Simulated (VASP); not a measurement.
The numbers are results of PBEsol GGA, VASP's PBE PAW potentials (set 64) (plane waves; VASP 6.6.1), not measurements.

The input files of a VASP run:

### KPOINTS
```
Automatic mesh
0
G
 7 7 7
```

**POSCAR**
```
PbSe
1.0
  0.0000000000   3.0460416073   3.0460416073
  3.0460416073   0.0000000000   3.0460416073
  3.0460416073   3.0460416073   0.0000000000
Pb Se
1 1
Cartesian
  0.0000000000   0.0000000000   0.0000000000
  3.0460416073   3.0460416073   3.0460416073
```

**INCAR**
```
# general
SYSTEM =PbSe
PREC   =Accurate
ENCUT  =400   # plane-wave cut-off (eV)
LREAL  =F   # projection in real space or not
LASPH  =T

# electronic loop
EDIFF  =1E-6   # SCF stop (eV)
NELM   =100   # most electronic steps
ALGO   =Normal
LMAXMIX=4

# smearing
ISMEAR =0
SIGMA  =0.05

# functional
GGA    =PS   # PBEsol

# ions
IBRION =2
NSW    =60   # most ionic steps
ISIF   =3   # ions, shape and volume
EDIFFG =-0.01

# output
LWAVE  =F
LCHARG =F
```

POTCAR, in this order: Pb_d Se (PBE.64 set). Program: vasp_std.

Output

File OUTCAR:
```
 ion  position               nearest neighbor table
   1  0.000  0.000  0.000-   2 3.05   2 3.05   2 3.05   2 3.05   2 3.05   2 3.05
   2  0.500  0.500  0.500-   1 3.05   1 3.05   1 3.05   1 3.05   1 3.05   1 3.05
  LATTYP: Found a face centered cubic cell.
 ALAT       =     6.0920832146
 Subroutine PRICEL returns:
 Original cell was already a primitive cell.
 Subroutine GETGRP returns: Found 48 space group operations
The static configuration has the point symmetry O_h .
The dynamic configuration has the point symmetry O_h .
 Subroutine INISYM returns: Found 48 space group operations
 Subroutine IBZKPT returns following result:
 Found     20 irreducible k-points:

 Following reciprocal coordinates:
            Coordinates               Weight
  0.000000  0.000000  0.000000      1.000000
  0.142857  0.000000  0.000000      8.000000
  0.285714  0.000000  0.000000      8.000000
  0.428571  0.000000  0.000000      8.000000
  0.142857  0.142857  0.000000      6.000000
  0.285714  0.142857  0.000000     24.000000
  0.428571  0.142857  0.000000     24.000000
 -0.428571  0.142857  0.000000     24.000000
 -0.285714  0.142857  0.000000     24.000000
 -0.142857  0.142857  0.000000     12.000000
  0.285714  0.285714  0.000000      6.000000
  0.428571  0.285714  0.000000     24.000000
 -0.428571  0.285714  0.000000     24.000000
 -0.285714  0.285714  0.000000     12.000000
  0.428571  0.428571  0.000000      6.000000
 -0.428571  0.428571  0.000000     12.000000
  0.428571  0.285714  0.142857     24.000000
 -0.428571  0.285714  0.142857     48.000000
 -0.428571  0.428571  0.142857     24.000000
 -0.285714  0.428571  0.142857     24.000000
   k-points           NKPTS =     20   k-points in BZ     NKDIM =     20   number of bands    NBANDS=     14
   number of dos      NEDOS =    301   number of ions     NIONS =      2
   total plane-waves  NPLWV =  21952
   dimension x,y,z NGX =    28 NGY =   28 NGZ =   28
   dimension x,y,z NGXF=    56 NGYF=   56 NGZF=   56
   ions per type =               1   1
   PREC   = accura    normal or accurate (medium, high low for compatibility)
   ISTART =      0    job   : 0-new  1-cont  2-samecut
   ICHARG =      2    charge: 1-file 2-atom 10-const
   ISPIN  =      1    spin polarized calculation?
   LNONCOLLINEAR =      F non collinear calculations
   LSORBIT =      F    spin-orbit coupling
   INIWAV =      1    electr: 0-lowe 1-rand  2-diag
   ENCUT  =  400.0 eV  29.40 Ry    5.42 a.u.   7.02  7.02  7.02*2*pi/ulx,y,z
   NELM   =    100;   NELMIN=  2; NELMDL= -5     # of ELM steps
   EDIFF  = 0.1E-05   stopping-criterion for ELM
   LREAL  =      F    real-space projection
   NLSPLINE    = F    spline interpolate recip. space projectors
   LMAXMIX     =    4 max onsite mixed and CHGCAR
   VOSKOWN=      0    Vosko Wilk Nusair interpolation
   EDIFFG = -.1E-01   stopping-criterion for IOM
   NSW    =     60    number of steps for IOM
   NBLOCK =      1;   KBLOCK =     60    inner block; outer block
   IBRION =      2    ionic relax: 0-MD 1-quasi-New 2-CG
   NFREE  =      1    steps in history (QN), initial steepest desc. (CG)
   ISIF   =      3    stress and relaxation
   ISYM   =      2    0-nonsym 1-usesym 2-fastsym
   TEIN   =    0.0    initial temperature
   TEBEG  =    0.0;   TEEND  =   0.0 temperature during run
   SMASS  =  -3.00    Nose mass-parameter (am)
   PSTRESS=    0.0 pullay stress
   NELECT =      20.0000    total number of electrons
   EFERMI =   0.00;   METHOD = LEGACY
   ISMEAR =     0;   SIGMA  =   0.05  broadening in eV -4-tet -1-fermi 0-gaus
   IALGO  =     38    algorithm
   LDIAG  =      T    sub-space diagonalisation (order eigenvalues)
   IMIX   =      4    mixing-type and parameters
     AMIX     =   0.40;   BMIX     =  1.00
     AMIX_MAG =   1.60;   BMIX_MAG =  1.00
...
```

File OSZICAR:
```
       N       E                     dE             d eps       ncg     rms          rms(c)
DAV:   1     0.145971089518E+03    0.14597E+03   -0.85416E+03   560   0.122E+03
DAV:   2     0.206118529249E+01   -0.14391E+03   -0.14133E+03   578   0.325E+02
DAV:   3    -0.892947303785E+01   -0.10991E+02   -0.10949E+02   740   0.966E+01
DAV:   4    -0.916809065563E+01   -0.23862E+00   -0.23852E+00   636   0.173E+01
DAV:   5    -0.917561737174E+01   -0.75267E-02   -0.75267E-02   738   0.296E+00    0.271E+00
DAV:   6    -0.892626350027E+01    0.24935E+00   -0.65568E-01   836   0.695E+00    0.155E+00
DAV:   7    -0.891901701137E+01    0.72465E-02   -0.10303E-01   620   0.191E+00    0.812E-01
DAV:   8    -0.891961733057E+01   -0.60032E-03   -0.10051E-02   668   0.131E+00    0.117E-01
DAV:   9    -0.891932487337E+01    0.29246E-03   -0.19772E-03   830   0.499E-01    0.445E-02
DAV:  10    -0.891935090589E+01   -0.26033E-04   -0.12721E-04   608   0.798E-02    0.155E-02
DAV:  11    -0.891934920424E+01    0.17017E-05   -0.30615E-05   806   0.656E-02    0.391E-03
DAV:  12    -0.891934926642E+01   -0.62183E-07   -0.22407E-06   546   0.184E-02
   1 F= -.89193493E+01 E0= -.89193493E+01  d E =-.891935E+01
       N       E                     dE             d eps       ncg     rms          rms(c)
DAV:   1    -0.892366896513E+01   -0.43198E-02   -0.13396E-01   686   0.681E+00    0.346E-01
DAV:   2    -0.892006110190E+01    0.36079E-02   -0.73901E-03   692   0.162E+00    0.127E-01
DAV:   3    -0.891946058262E+01    0.60052E-03   -0.27032E-03   686   0.914E-01    0.227E-02
DAV:   4    -0.891946202783E+01   -0.14452E-05   -0.61496E-05   572   0.870E-02    0.805E-03
DAV:   5    -0.891946083471E+01    0.11931E-05   -0.94702E-06   684   0.474E-02    0.388E-03
DAV:   6    -0.891946065548E+01    0.17924E-06   -0.65825E-07   310   0.158E-02
   2 F= -.89194607E+01 E0= -.89194607E+01  d E =-.111389E-03
       N       E                     dE             d eps       ncg     rms          rms(c)
DAV:   1    -0.891970463960E+01   -0.24380E-03   -0.73041E-03   686   0.158E+00    0.812E-02
DAV:   2    -0.891950462093E+01    0.20002E-03   -0.40771E-04   692   0.381E-01    0.297E-02
DAV:   3    -0.891947236161E+01    0.32259E-04   -0.14760E-04   686   0.214E-01    0.537E-03
DAV:   4    -0.891947369225E+01   -0.13306E-05   -0.33810E-06   564   0.201E-02    0.188E-03
DAV:   5    -0.891947404347E+01   -0.35121E-06   -0.39493E-07   280   0.105E-02
   3 F= -.89194740E+01 E0= -.89194740E+01  d E =-.124777E-03
```

### OUTCAR
```
------------------------ aborting loop because EDIFF is reached ----------------------------------------
  FORCE on cell =-STRESS in cart. coord.  units (eV):
  Direction    XX          YY          ZZ          XY          YZ          ZX
  --------------------------------------------------------------------------------------
  Total       -0.0010648     -0.0010648     -0.0010648      0.0000000      0.0000000      0.0000000
  in kB       -0.0300708     -0.0300708     -0.0300708      0.0000000      0.0000000      0.0000000
  external PRESSURE =      -0.0300708 kB  Pullay stress =       0.0000000 kB
  volume of cell :       56.73
      direct lattice vectors                 reciprocal lattice vectors
     0.000000000  3.049756982  3.049756982    -0.163947489  0.163947489  0.163947489
     3.049756982  0.000000000  3.049756982     0.163947489 -0.163947489  0.163947489
     3.049756982  3.049756982  0.000000000     0.163947489  0.163947489 -0.163947489
  FREE ENERGIE OF THE ION-ELECTRON SYSTEM (eV)
  ---------------------------------------------------
  free  energy   TOTEN  =        -8.9194740435 eV

  energy  without entropy=       -8.9194740435  energy(sigma->0) =       -8.91947404

 reached required accuracy - stopping structural energy minimisation
```
(Selected blocks of OUTCAR.)

File CONTCAR:
```
PbSe
   1.00000000000000
     0.0000000000000000    3.0497569821170969    3.0497569821170969
     3.0497569821170969    0.0000000000000000    3.0497569821170969
     3.0497569821170969    3.0497569821170969    0.0000000000000000
  Pb              Se
     1     1
Direct
     0.0000000000000000    0.0000000000000000    0.0000000000000000
     0.5000000000000000    0.5000000000000000    0.5000000000000000
```

OUTCAR:
```
 val. band max:        4.7634668604   @ k =   0.4286   0.0000   0.0000

 cond. band min:       5.5775748541   @ k =   0.4286   0.0000   0.0000


 Fermi energy:         5.0496489149

 k-point     1 :       0.0000    0.0000    0.0000
  band No.  band energies     occupation
      1     -11.7216      2.00000
      2     -11.7216      2.00000
      3     -11.7216      2.00000
      4     -11.7207      2.00000
      5     -11.7207      2.00000
      6      -8.6575      2.00000
      7      -1.2724      2.00000
      8       3.1219      2.00000
      9       3.1219      2.00000
     10       3.1219      2.00000
     11       9.7435      0.00000
     12       9.7435      0.00000
     13       9.7435      0.00000
     14      11.4679      0.00000

 k-point     2 :       0.1429    0.0000    0.0000
  band No.  band energies     occupation
      1     -11.7259      2.00000
      2     -11.7259      2.00000
      3     -11.7209      2.00000
      4     -11.7149      2.00000
      5     -11.7149      2.00000
      6      -8.4998      2.00000
      7      -1.7919      2.00000
      8       3.1763      2.00000
      9       3.1763      2.00000
     10       3.4800      2.00000
     11       8.4179      0.00000
     12       8.8891      0.00000
     13       8.8891      0.00000
     14      11.2387      0.00000

 k-point     3 :       0.2857    0.0000    0.0000
  band No.  band energies     occupation
      1     -11.7370      2.00000
      2     -11.7370      2.00000
      3     -11.7197      2.00000
      4     -11.7000      2.00000
      5     -11.7000      2.00000
      6      -8.0804      2.00000
      7      -2.8530      2.00000
      8       3.3327      2.00000
      9       3.3327      2.00000
     10       4.1306      2.00000
     11       6.7622      0.00000
     12       7.6123      0.00000
     13       7.6123      0.00000
     14      11.6399      0.00000

 k-point     4 :       0.4286    0.0000    0.0000
  band No.  band energies     occupation
...
```

Unless said otherwise, spin-orbit coupling is left out, though it shifts the bands of the heavy elements here. The band edges printed are only those on the k-mesh. A Γ-centred 7×7×7 mesh misses the L point (0.5, 0, 0), where rock-salt PbSe has its band edges, so the gap read from them is too large.

The structure was generated: PbSe was put into the rock salt type (Fm-3m), its known phase at ambient conditions. This run relaxes it. Symmetry was kept, so distortions that lower it aren't found. The start is the result of an earlier pass.
